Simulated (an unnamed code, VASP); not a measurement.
# NaWS3 in two plane-wave programs, part 2 of 2

Aim: how closely do two programs agree when they are given the same cell, functional and k mesh? The cell is generated by rule, not measured, and may not be a known phase. The cell is taken from a series of runs on this material, whose earlier steps may have relaxed, scaled, displaced or heated it; both programs get it as it stands.

VASP 6.6.1 and the unnamed code.

So far: The structure; VASP: relaxation of cell and atoms, LDA.

The structure was built from a prototype and need not be the compound's stable phase.

## 3. The unnamed code: relaxation of cell and atoms, LDA

Level of this step: the unnamed code beside VASP: Kohn-Sham DFT, plane waves, LDA (unnamed code).

The unnamed code runs on its default PAW (the set named soft_2) files.

The same cell, functional (in two slightly different forms), mesh and smearing now go to the unnamed code, which takes its cutoff from its data sets.

Contents of input.yaml:

```yaml
crystal:
  lattice:
    - [4.9797, 0.0, 0.0]
    - [0.0, 4.9797, 0.0]
    - [0.0, 0.0, 4.9797]
  atoms:
    - { symbol: Na, position: [0.0, 0.0, 0.0] }
    - { symbol: W, position: [0.5, 0.5, 0.5] }
    - { symbol: S, position: [0.5, 0.5, 0.0] }
    - { symbol: S, position: [0.5, 0.0, 0.5] }
    - { symbol: S, position: [0.0, 0.5, 0.5] }
kpoints:
  mp_grid: { grid: [4, 4, 4] }
hamiltonian:
  xc: lda
scf:
  occupations: { method: fermi_dirac, width: 0.02 }
relax:
  f_tol: 0.01
  max_steps: 80
  cell: {}
```

On the command line:

```
$ dft run input.yaml --threads 4 --pin off --max-ram 9216MiB --backend cpu --events-out ev --progress --plain --runs-dir out
```

Numbers of over 12 decimals in the logs are rounded to 6 here.

Log:

```text
Engine: dft, x86_64-unknown-linux-gnu
Pseudopotentials: kind: paw
Pseudopotential: Na, paw, valence charge 9, recommended cutoff 420 eV (normal), Na.paw
Pseudopotential: W, paw, valence charge 14, recommended cutoff 420 eV (normal), W.paw
Pseudopotential: S, paw, valence charge 6, recommended cutoff 420 eV (normal), S.paw
Functional definition: SPW92
  exchange = slater_x
  correlation = pw_c
Crystal: 5 atoms, lattice volume = 123.484 Å³
Basis set: ecut = 420 eV, 2469 PW (Γ)
Bands: 26, of which v1, the nominal top of the filled ones, is band 21 counted from 1 (20 counted from 0)
Symmetry: 48 space group operations
Space group: Pm-3m (ITA 221), of the structure as read, at distance tolerance 5.0e-5 Å
k-points: 10 of 64
Non-local potential: Na, projectors of the file, l = 0: 3, l = 1: 2, l = 2: 1
Non-local potential: W, projectors of the file, l = 0: 3, l = 1: 2, l = 2: 2, l = 3: 1
Non-local potential: S, projectors of the file, l = 0: 2, l = 1: 2, l = 2: 2
PAW form: soft (Blöchl's): semilocal exchange-correlation on the pseudo side does not see the compensation charge
PAW frozen core: Na, regenerated for the run's functional, and the local potential with it (the file was generated under x = pbe(κ = 0.804, μ = 0.219515), c = pbe(β = 0.066725))
PAW frozen core: W, regenerated for the run's functional, and the local potential with it (the file was generated under x = pbe(κ = 0.804, μ = 0.219515), c = pbe(β = 0.066725))
PAW frozen core: S, regenerated for the run's functional, and the local potential with it (the file was generated under x = pbe(κ = 0.804, μ = 0.219515), c = pbe(β = 0.066725))
PAW one-centre angular grid: Na, 110 points (default); XC on 64 Gauss nodes
PAW one-centre angular grid: W, 590 points (default); XC on 64 Gauss nodes
PAW one-centre angular grid: S, 110 points (default); XC on 64 Gauss nodes
Initial density: superposition of atomic densities (neutral atoms: chi_scale 0, normalization atom), corrected by the library's trained network
Initial wavefunctions: pseudopotential atomic-orbital guess
Functional: x = slater, c = lda
SCF iter   1: F=—  HF=-14206.161843 eV  |F-HF|=—  |Δ(HF+E_count)|=         —  Δρ=8.07e-3  dr2=1.31e-1  ethr=1.77e-3  ⟨swp⟩=6.3  Hψ=1245  notcnv=0
preconditioner: auto → LDOS  [insulator: Δε(μ)=0.132 eV  Ē_g=7.059 eV  σ=0.020 eV  W_gap=0.62  n_scr=26 (ndim 8)  ℏωp=16.7 eV  f_vac=0.050  D(μ)=13.68/eV (n_scr^D=178)  ε∞_Penn≈6.6  β→1.0]
SCF iter   2: F=—  HF=-14206.155078 eV  |F-HF|=—  |Δ(HF+E_count)|=   6.77e-3  Δρ=6.31e-3  dr2=9.91e-2  ethr=3.20e-4  ⟨swp⟩=2.0  Hψ=567  notcnv=0  defer=1
SCF iter   3: F=—  HF=-14206.148107 eV  |F-HF|=—  |Δ(HF+E_count)|=   6.97e-3  Δρ=4.76e-3  dr2=5.58e-2  ethr=2.42e-4  ⟨swp⟩=2.0  Hψ=460  notcnv=0  defer=1
SCF iter   4: F=—  HF=-14206.140460 eV  |F-HF|=—  |Δ(HF+E_count)|=   7.65e-3  Δρ=1.66e-3  dr2=6.36e-3  ethr=1.36e-4  ⟨swp⟩=2.0  Hψ=438  notcnv=0  defer=1
SCF iter   5: F=—  HF=-14206.139316 eV  |F-HF|=—  |Δ(HF+E_count)|=   1.14e-3  Δρ=6.42e-4  dr2=1.30e-3  ethr=1.55e-5  ⟨swp⟩=2.0  Hψ=285  notcnv=0  defer=5
SCF iter   6: F=—  HF=-14206.139120 eV  |F-HF|=—  |Δ(HF+E_count)|=   1.96e-4  Δρ=5.73e-5  dr2=5.52e-6  ethr=3.17e-6  ⟨swp⟩=2.1  Hψ=304  notcnv=0  defer=5
SCF iter   7: F=—  HF=-14206.139128 eV  |F-HF|=—  |Δ(HF+E_count)|=   8.05e-6  Δρ=1.76e-5  dr2=2.25e-7  ethr=1.35e-8  ⟨swp⟩=2.3  Hψ=455  notcnv=0  defer=5
SCF iter   8: F=-14206.139128 eV  HF=-14206.139128 eV  |F-HF|=2.34e-9  |Δ(HF+E_count)|=   2.27e-8  Δρ=2.78e-6  dr2=9.91e-9  ethr=2.44e-10  ⟨swp⟩=4.7  Hψ=880  notcnv=0
SCF 1 converged in 8 iterations: F = -14206.139128 eV  dr2 = 9.91e-9
  greatest PAW one-centre occupation: 1.000 electrons in one spin orbital (limit 2), on the W atom at site 1 (counted from 0), in its partial waves of l = 0
relax step   1: F+E_penalty+E_count = -14206.13912813 eV  Δ(F+E_penalty+E_count) = +0.000e0 eV  max|allowed force component| = 5.913e-29 eV/Å  Δτ_max = 0.0000 Å  P = -13.213 GPa  Ω = 123.484 Å³  (8 SCF iters, dr2 threshold 1.00e-7 eV, accepted)
[...]
relax step   3: F+E_penalty+E_count = -14207.20811412 eV  Δ(F+E_penalty+E_count) = -5.272e-2 eV  max|allowed force component| = 4.431e-30 eV/Å  Δτ_max = 0.0000 Å  P = +2.131 GPa  Ω = 99.656 Å³  energy of the carried Pulay correction = +1.578e-3 eV  (6 SCF iters, dr2 threshold 5.00e-7 eV, accepted)
[...]
relax step   4: F+E_penalty+E_count = -14207.22068478 eV  Δ(F+E_penalty+E_count) = -1.257e-2 eV  max|allowed force component| = 1.474e-29 eV/Å  Δτ_max = 0.0000 Å  P = -0.157 GPa  Ω = 101.767 Å³  energy of the carried Pulay correction = +1.424e-3 eV  (6 SCF iters, dr2 threshold 5.00e-7 eV, accepted)
[...]
relax step   5: F+E_penalty+E_count = -14207.22077087 eV  Δ(F+E_penalty+E_count) = -8.609e-5 eV  max|allowed force component| = 3.284e-29 eV/Å  Δτ_max = 0.0000 Å  P = -0.002 GPa  Ω = 101.616 Å³  energy of the carried Pulay correction = +1.435e-3 eV  (6 SCF iters, dr2 threshold 6.19e-8 eV, accepted)
[...]
relax step   6: F+E_penalty+E_count = -14207.21923124 eV  Δ(F+E_penalty+E_count) = +1.540e-3 eV  max|allowed force component| = 2.984e-29 eV/Å  Δτ_max = 0.0000 Å  P = -0.000 GPa  Ω = 101.616 Å³  stress off target by 3.25e-4 GPa  SCF on the basis re-selected at this cell (its energy is not comparable with the rows above)  (6 SCF iters)
basis re-selected at this cell: Δ(F+E_penalty+E_count) = +1.540e-3 eV, ΔP = +0.002 GPa vs the last step (what re-selecting the basis moved, of the pressure what is left beyond the Pulay correction that the steps carried, after the strain that the cell walked since its last selection, with what the two solves' SCF thresholds leave and, on support functions, any second-order correction that the steps lacked; it is no measure of the basis error at this ecutwfc). The dense FFT grid was sized anew with the basis: this SCF ran on 32×32×32 points, the steps before it on 36×36×36, so part of this shift can come from that change (see relax.cell in the input reference). [rest of the remark cut]
SCF converged after 6 iterations
Free energy (F): -14207.219231 eV
Harris-Foulkes:  -14207.219231 eV  (|F-HF|=1.82e-12)
Internal energy: -14207.201872 eV  (E = F + TS)
E sigma→0 (E₀):  -14207.210552 eV
Entropy (-TS):   -0.017359 eV (-3.472 meV/atom)
Fermi energy:    7.934701 eV
--- Per-component energies (eV) ---
  E_band       = -468.190228
  E_kinetic    = 897.180132
  E_local      = -2974.086051  (includes V_loc(G=0)·N_el)
  E_nonlocal   = 210.113666
  E_hartree    = 1069.100319
  E_xc         = -592.612800
  E_vxc        = -552.551815  (∫ρ·V_xc dr)
  E_paw        = -10260.661545  (= ΣΔE_a)
  E_vpaw       = -187.046765  (= ΣTr[D̂ρ^β])
  E_aug_tail   = -0.000087  (compensation charges beyond the density's cutoff)
  E_ewald      = -2557.119142
  E_core_change = 0.883636  (= ΣΔE_core)
  E_smearing   = -0.017359  (= −TS)
  E_closure    = 0.000000  (closes the sum)
  Σ components = -14207.219231   (vs F -14207.219231, Δ=0.00e0)
--- Forces (eV/Å), atoms counted from 1 ---
  atom   1  Na    -0.00000000     0.00000000    -0.00000000
  atom   2  W      0.00000000     0.00000000    -0.00000000
  atom   3  S      0.00000000    -0.00000000     0.00000000
  atom   4  S      0.00000000     0.00000000    -0.00000000
  atom   5  S     -0.00000000     0.00000000    -0.00000000
  max |Σ_I F_I| component: 3.49e-29 eV/Å
--- Stress (GPa, compression-positive) ---
       -0.000325       0.000000       0.000000
        0.000000      -0.000325       0.000000
        0.000000       0.000000      -0.000325
  P = ⅓ Tr σ = -0.0003 GPa (-0.003 kbar)
--- Relaxed structure (5 steps of the walk, 5 accepted, 1 SCFs on fresh bases) ---
  F+E_penalty+E_count = -14207.21923124 eV   max|allowed force component| = 2.984e-29 eV/Å   (the final SCF, on the basis selected at the relaxed cell)
  cell:  # Å, volume = 101.6160 Å³
    - [4.666458, 0, 0]
    - [0, 4.666458, 0.0]
    - [0, 0.0, 4.666458]
  atoms:
    - { symbol: Na, position: [0, 0, 0] }
    - { symbol: W, position: [0.500000, 0.500000, 0.5] }
    - { symbol: S, position: [0.500000, 0.500000, 0] }
    - { symbol: S, position: [0.500000, 0, 0.5] }
    - { symbol: S, position: [0, 0.500000, 0.5] }
```

Wall time 7.2 s (4 threads of AMD EPYC 7R43 (Zen 3), shared host); peak memory 0.44 GiB.

## 4. Comparison

Known differences besides the potentials themselves: the two LDA forms differ slightly; the data sets hold 41 valence electrons in the unnamed code (on its default PAW (the set named soft_2) files) and 39 in VASP; the cutoff is 420 eV in the unnamed code and 600 eV in VASP; VASP's log shows a relativistic correction to its local exchange, the unnamed code's none; the unnamed code adds a Pulay correction to the stress that steers its cell, VASP none. Total energies have different zeros and are not compared.

Both answers:

| quantity | unnamed code | VASP | difference |
| --- | --- | --- | --- |
| volume (Å³) | 101.62 | 101.83 | -0.21 % |
| edge a after relaxation, in the typed setting (Å) | 4.667 | 4.670 | -0.07 % |

## 5. Results

| Quantity | Value |
| --- | --- |
| difference in volume (relaxation of cell and atoms, LDA) | -0.21 % |

In words: The difference in volume is -0.21 % (relaxation of cell and atoms, LDA), within the 1.2 % picked in this series as the mark of a large difference, as far as the stopping tolerances let one tell. The data sets hold unlike numbers of valence electrons (41 in the unnamed code and 39 in VASP), so part of the differences may come from the potentials. Such differences can come from data sets, numerical settings and the points named under the comparisons, not from the functional's error against experiment.

[Lines on the potential files, build, host, timing and source positions are cut from VASP's logs without a mark.]

[Logs are printed without paths, hosts, clocks, repeated set-up lines and the standing remarks that a program may print on its own settings, such as how far it seeks lower states.]

[Hosts, paths, dates, database ids (printed as entryN), source tags and the programs' standing remarks are cut or masked in the printed files.]

[VASP runs that did not converge can be left out without a line of their own.]
